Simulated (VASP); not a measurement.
Calculation: PBEsol GGA, VASP's PBE PAW potentials (set 64) (plane waves; VASP 6.6.1).

The input files of a VASP run:

**KPOINTS**
```
Automatic
0
G
  6 6 5
0 0 0
```

**INCAR**
```
SYSTEM = SiO2
PREC = Accurate
ENCUT = 620
EDIFF = 1E-6
NELM = 100
ALGO = Normal
LREAL = .FALSE.
LASPH = .TRUE.
ISMEAR = 0
SIGMA = 0.05
GGA = PS
LWAVE = .FALSE.
LCHARG = .FALSE.
IBRION = 2
ISIF = 3
NSW = 40
EDIFFG = -0.02
PSTRESS = 450
```

File POSCAR:
```
SiO2
1.0
  2.0527964441  -3.5555671673   0.0000000000
  2.0527964441   3.5555671673   0.0000000000
  0.0000000000   0.0000000000   4.9908364877
Si O
3 6
Cartesian
  2.9024288369  -2.0839526333   1.6636104990
  2.4063281034  -0.0000000000   0.0000000000
  2.9024288369   2.0839526333   3.3272259887
  1.4004376375   0.0329598676   1.2602536713
  3.3768301889   1.1963412741   4.5874796600
  1.3811215061  -2.3262660266   2.0669673266
  3.3768301889  -1.1963412741   0.4033568277
  1.4004376375  -0.0329598676   3.7305828164
  1.3811215061   2.3262660266   2.9238691611
```

POTCAR, in this order: Si O (PBE.64 set). Program: vasp_std.

Output

File OUTCAR:
```
 ion  position               nearest neighbor table
   1  1.000  0.414  0.333-   6 1.59   4 1.59   7 1.61   9 1.61   3 2.71   3 2.71   2 2.71   2 2.71
  LATTYP: Found a hexagonal cell.
 ALAT       =     4.1056097138
 C/A-ratio  =     1.2156139613
 Subroutine PRICEL returns:
 Original cell was already a primitive cell.
 Subroutine GETGRP returns: Found  6 space group operations
The static configuration has the point symmetry C_2 .
 The point group associated with its full space group is D_3 .
The dynamic configuration has the point symmetry C_2 .
 Subroutine INISYM returns: Found  6 space group operations
 Subroutine IBZKPT returns following result:
 Found     27 irreducible k-points:

 Following reciprocal coordinates:
            Coordinates               Weight
  0.000000  0.000000  0.000000      1.000000
  0.166667  0.000000  0.000000      6.000000
  0.333333  0.000000  0.000000      6.000000
  0.500000  0.000000  0.000000      3.000000
  0.166667  0.166667  0.000000      6.000000
  0.333333  0.166667  0.000000     12.000000
  0.333333  0.333333  0.000000      2.000000
  0.000000  0.000000  0.200000      2.000000
...
```

**OSZICAR**
```
       N       E                     dE             d eps       ncg     rms          rms(c)
DAV:   1     0.298109661582E+03    0.29811E+03   -0.30251E+04  1566   0.186E+03
DAV:   2    -0.637768797003E+02   -0.36189E+03   -0.35201E+03  2010   0.371E+02
DAV:   3    -0.779153688619E+02   -0.14138E+02   -0.14088E+02  1836   0.782E+01
DAV:   4    -0.780610147216E+02   -0.14565E+00   -0.14526E+00  1839   0.880E+00
DAV:   5    -0.780632175050E+02   -0.22028E-02   -0.22019E-02  1771   0.105E+00    0.257E+01
DAV:   6    -0.701545640221E+02    0.79087E+01   -0.30941E+01  1776   0.328E+01    0.126E+01
DAV:   7    -0.700234731066E+02    0.13109E+00   -0.10188E+00  1972   0.560E+00    0.454E+00
DAV:   8    -0.699831234378E+02    0.40350E-01   -0.54032E-02  1791   0.194E+00    0.145E+00
DAV:   9    -0.699810228033E+02    0.21006E-02   -0.11794E-02  1836   0.890E-01    0.296E-01
DAV:  10    -0.699811563434E+02   -0.13354E-03   -0.98123E-04  1806   0.225E-01    0.713E-02
DAV:  11    -0.699811476469E+02    0.86965E-05   -0.15187E-04  1836   0.817E-02    0.305E-02
DAV:  12    -0.699811485814E+02   -0.93452E-06   -0.52014E-06  1816   0.166E-02
   1 F= -.49518585E+02 E0= -.49518585E+02  d E =-.495186E+02
```

OUTCAR:
```
------------------------ aborting loop because EDIFF is reached ----------------------------------------
  FORCE on cell =-STRESS in cart. coord.  units (eV):
  Direction    XX          YY          ZZ          XY          YZ          ZX
  --------------------------------------------------------------------------------------
  Total       20.5996390     20.5998641     20.3530876      0.0000000     -0.0000000      0.0000000
  in kB      453.0144770    453.0194279    447.5924721      0.0000000     -0.0000000      0.0000000
  external PRESSURE =       1.2087923 kB  Pullay stress =     450.0000000 kB
  volume of cell :       72.85
      direct lattice vectors                 reciprocal lattice vectors
     2.052796444 -3.555567167  0.000000000     0.243570180 -0.140624541  0.000000000
     2.052796444  3.555567167  0.000000000     0.243570180  0.140624541  0.000000000
     0.000000000  0.000000000  4.990836488     0.000000000  0.000000000  0.200367213
 POSITION                                       TOTAL-FORCE (eV/Angst)
 -----------------------------------------------------------------------------------
      2.90243     -2.08395      1.66361         0.008637      0.014960     -0.000000
      2.40633      0.00000      0.00000        -0.017274     -0.000000     -0.000000
      2.90243      2.08395      3.32723         0.008637     -0.014960     -0.000000
      1.40044      0.03296      1.26025         0.008234     -0.008077      0.008601
      3.37683      1.19634      4.58748         0.002878      0.011170      0.008601
      1.38112     -2.32627      2.06697        -0.011112      0.003093     -0.008601
      3.37683     -1.19634      0.40336         0.002878     -0.011170     -0.008601
      1.40044     -0.03296      3.73058         0.008234      0.008077     -0.008601
      1.38112      2.32627      2.92387        -0.011112     -0.003093      0.008601
 -----------------------------------------------------------------------------------
    total drift:                               -0.002606     -0.001190      0.000010
  FREE ENERGIE OF THE ION-ELECTRON SYSTEM (eV)
  ---------------------------------------------------
  free  energy   TOTEN  =       -69.9811485814 eV

  energy  without entropy=      -69.9811485814  energy(sigma->0) =      -69.98114858
  enthalpy is  TOTEN    =       -49.5185849699 eV   P V=       20.4625636115

 reached required accuracy - stopping structural energy minimisation
```
(Selected blocks of OUTCAR.)

The compound is SiO2 in the quartz structure. It was relaxed first under an external pressure of 45 GPa, with the symmetry of quartz kept. Quartz isn't the stable phase at this pressure, where silica prefers denser structures with six-fold coordinated silicon, so this is a hypothetical compressed state.
